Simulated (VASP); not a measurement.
Calculation: PW91 GGA, VASP's PBE PAW potentials (set 64) (plane waves; VASP).

VASP ran on this input.

File KPOINTS:
```
Automatic
0
G
8 8 8
0 0 0
```

### POSCAR
```
EuO
1
    0.0000000000     2.5700000000     2.5700000000
    2.5700000000     0.0000000000     2.5700000000
    2.5700000000     2.5700000000     0.0000000000
Eu O
1 1
Direct
  0.0000000000   0.0000000000   0.0000000000
  0.5000000000   0.5000000000   0.5000000000
```

**INCAR**
```
! general
SYSTEM  = EuO
PREC    = Accurate
ENCUT   = 520   ! plane-wave cut-off (eV)
LREAL   = .FALSE.   ! projection in real space or not
LASPH   = .TRUE.   ! aspherical one-centre terms

! electronic loop
EDIFF   = 1E-6   ! SCF stop (eV)
NELM    = 100   ! most electronic steps
ALGO    = Normal   ! blocked Davidson
LMAXMIX = 6   ! l cut-off of mixed one-centre charges

! smearing
ISMEAR  = 0   ! Gaussian
SIGMA   = 0.05

! functional
GGA     = 91   ! PW91

! ions
IBRION  = 2   ! conjugate gradients
NSW     = 60   ! most ionic steps
ISIF    = 3
EDIFFG  = -0.01   ! ionic stop

! output
LWAVE   = .FALSE.
LCHARG  = .FALSE.
```

POTCAR, in this order: Eu_2 O (PBE.64 set). Program: vasp_std.

The 4f electrons are frozen in the core of the lanthanide potential, so 4f levels, which can set the real gap, and their magnetism are missing. Energy and stress use the plane-wave basis of the starting cell.

### Question
What does the run give for the energy per atom (σ→0), volume per atom, band gap (on the k-mesh)?

### Answer

| Quantity | Value |
|---|---|
| energy per atom (σ→0) | -6.693 eV/atom |
| band gap (on the k-mesh) | 2.70 eV |
| volume per atom | 15.40 Å^3/atom |

OSZICAR:
```
...
DAV:   1    -0.135158515478E+02   -0.14785E+00   -0.24863E+00   880   0.169E+01    0.390E+00
DAV:   2    -0.134104448384E+02    0.10541E+00   -0.70737E-01   939   0.672E+00    0.790E-01
DAV:   3    -0.133929031326E+02    0.17542E-01   -0.70529E-02   974   0.307E+00    0.790E-01
DAV:   4    -0.133869830427E+02    0.59201E-02   -0.13843E-02   967   0.167E+00    0.299E-01
DAV:   5    -0.133869416593E+02    0.41383E-04   -0.53944E-04   808   0.238E-01    0.829E-02
DAV:   6    -0.133869353928E+02    0.62665E-05   -0.38526E-05   996   0.782E-02    0.112E-02
DAV:   7    -0.133869356806E+02   -0.28787E-06   -0.47221E-06   884   0.202E-02
   3 F= -.13386936E+02 E0= -.13386936E+02  d E =-.952915E-01
```

The compound is EuO in the rock salt structure. This run relaxes it. Symmetry was kept, so distortions that lower it aren't found.
